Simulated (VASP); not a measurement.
All values below come from LDA (Ceperley-Alder, Perdew-Zunger), VASP's LDA PAW potentials (set 64) (plane waves; VASP).

Input for VASP

**KPOINTS**
```
K-points
0
G
9 9 9
```

INCAR:
```
! general
SYSTEM  = NaHO
PREC    = Accurate
ENCUT   = 520
LREAL   = .FALSE.
LASPH   = .TRUE.
NBANDS  = 54

! electronic loop
EDIFF   = 1E-7
NELM    = 100
ALGO    = Normal

! smearing
ISMEAR  = 0
SIGMA   = 0.01

! output
LWAVE   = .FALSE.
LCHARG  = .FALSE.
NEDOS   = 1001

! other
LOPTICS = .TRUE.
CSHIFT  = 0.1
```

**POSCAR**
```
NaHO
1
    1.6662658676    -5.2109163255     0.0000000000
    1.6662658676     5.2109163255    -0.0000000000
    0.0000000000     0.0000000000     3.2824132882
Na H O
2 2 2
Direct
  0.3410437250   0.6589562750   0.2500000000
  0.6589562750   0.3410437250   0.7500000000
  0.0320690789   0.9679309211   0.2500000000
  0.9679309211   0.0320690789   0.7500000000
  0.8739160583   0.1260839417   0.7500000000
  0.1260839417   0.8739160583   0.2500000000
```

POTCAR, in this order: Na_pv H O (LDA.64 set). Program: vasp_std.

Output

### OSZICAR
```
       N       E                     dE             d eps       ncg     rms          rms(c)
DAV:   1     0.289598571954E+03    0.28960E+03   -0.10855E+04 14488   0.614E+02
DAV:   2    -0.399369157430E+01   -0.29359E+03   -0.26074E+03 13868   0.234E+02
DAV:   3    -0.331656602030E+02   -0.29172E+02   -0.28627E+02 15654   0.641E+01
DAV:   4    -0.336648334687E+02   -0.49917E+00   -0.49866E+00 16416   0.859E+00
DAV:   5    -0.336669205629E+02   -0.20871E-02   -0.20870E-02 15860   0.586E-01    0.112E+01
DAV:   6    -0.296673941078E+02    0.39995E+01   -0.77647E+00 16208   0.165E+01    0.412E+00
DAV:   7    -0.295340595800E+02    0.13333E+00   -0.31641E-01 15852   0.184E+00    0.244E+00
DAV:   8    -0.294411238938E+02    0.92936E-01   -0.18547E-01 15460   0.157E+00    0.677E-01
DAV:   9    -0.294366492341E+02    0.44747E-02   -0.76965E-03 15528   0.337E-01    0.200E-01
DAV:  10    -0.294368532793E+02   -0.20405E-03   -0.78046E-04 15204   0.989E-02    0.397E-02
DAV:  11    -0.294368110277E+02    0.42252E-04   -0.52229E-05 17346   0.310E-02    0.156E-02
DAV:  12    -0.294368106568E+02    0.37092E-06   -0.30324E-06 15812   0.729E-03    0.350E-03
DAV:  13    -0.294368103371E+02    0.31965E-06   -0.63759E-07 16444   0.286E-03    0.123E-03
DAV:  14    -0.294368103296E+02    0.75647E-08   -0.47657E-08 12074   0.906E-04
   1 F= -.29436810E+02 E0= -.29436810E+02  d E =-.427246E-23
 imaginary and real dielectric function
```

### OUTCAR
```
------------------------ aborting loop because EDIFF is reached ----------------------------------------
  FORCE on cell =-STRESS in cart. coord.  units (eV):
  Direction    XX          YY          ZZ          XY          YZ          ZX
  --------------------------------------------------------------------------------------
  Total        0.0569701      0.0490103      0.0681250      0.0000000      0.0000000      0.0000000
  in kB        1.6013105      1.3775793      1.9148542      0.0000000      0.0000000      0.0000000
  external PRESSURE =       1.6312480 kB  Pullay stress =       0.0000000 kB
  volume of cell :       57.00
      direct lattice vectors                 reciprocal lattice vectors
     1.666265868 -5.210916326  0.000000000     0.300072161 -0.095952414  0.000000000
     1.666265868  5.210916326  0.000000000     0.300072161  0.095952414  0.000000000
     0.000000000  0.000000000  3.282413288     0.000000000  0.000000000  0.304653897
  FREE ENERGIE OF THE ION-ELECTRON SYSTEM (eV)
  ---------------------------------------------------
  free  energy   TOTEN  =       -29.4368103296 eV

  energy  without entropy=      -29.4368103296  energy(sigma->0) =      -29.43681033

 plasma frequency squared (from intraband transitions) (eV^2)
  --------------------------------------------------------------------------------------
       0.000       0.000       0.000
       0.000       0.000       0.000
       0.000       0.000       0.000

 plasma frequency squared (from interband transitions, int dw w eps(2)(w)) (eV^2)
  --------------------------------------------------------------------------------------
     392.581       0.000       0.000       0.000       0.000       0.000
       0.000       0.000     417.774       0.000      -0.000      -0.000
       0.000       0.000      -0.000       0.000     392.957       0.000
```
(Selected blocks of OUTCAR.)

File OUTCAR:
```
 val. band max:       -0.2397745723   @ k =   0.0000   0.0000   0.0000

 cond. band min:       2.9049975608   @ k =   0.0000   0.0000   0.0000


 Fermi energy:        -0.1749358157

 k-point     1 :       0.0000    0.0000    0.0000
  band No.  band energies     occupation
      1     -21.1654      2.00000
      2     -21.0641      2.00000
      3     -21.0005      2.00000
      4     -20.9931      2.00000
      5     -20.9299      2.00000
      6     -20.9199      2.00000
      7     -17.6606      2.00000
      8     -16.7491      2.00000
      9      -5.9047      2.00000
     10      -3.7673      2.00000
     11      -0.8788      2.00000
     12      -0.6687      2.00000
     13      -0.5045      2.00000
     14      -0.2398      2.00000
     15       2.9050      0.00000
     16       8.3598      0.00000
     17       8.8719      0.00000
     18      10.7725      0.00000
     19      11.0927      0.00000
     20      14.1546      0.00000
     21      14.3667      0.00000
     22      15.0976      0.00000
     23      15.8573      0.00000
     24      15.8923      0.00000
     25      16.7886      0.00000
     26      20.8956      0.00000
     27      21.5614      0.00000
     28      22.0481      0.00000
     29      22.1111      0.00000
     30      22.3606      0.00000
     31      22.6425      0.00000
     32      22.8741      0.00000
     33      24.1871      0.00000
     34      25.2725      0.00000
     35      25.3972      0.00000
     36      27.2836      0.00000
     37      27.6850      0.00000
     38      28.4426      0.00000
     39      28.6688      0.00000
     40      30.0149      0.00000
     41      31.0690      0.00000
     42      33.1455      0.00000
     43      34.2888      0.00000
     44      35.0739      0.00000
     45      35.1201      0.00000
     46      35.3643      0.00000
     47      35.6108      0.00000
     48      35.9591      0.00000
     49      37.1436      0.00000
     50      37.7845      0.00000
     51      39.6622      0.00000
...
```

The structure comes from a computed database's NaHO entry (Cmcm); how it stands against other phases isn't given here. It was relaxed first, which changed the volume by -7 %.
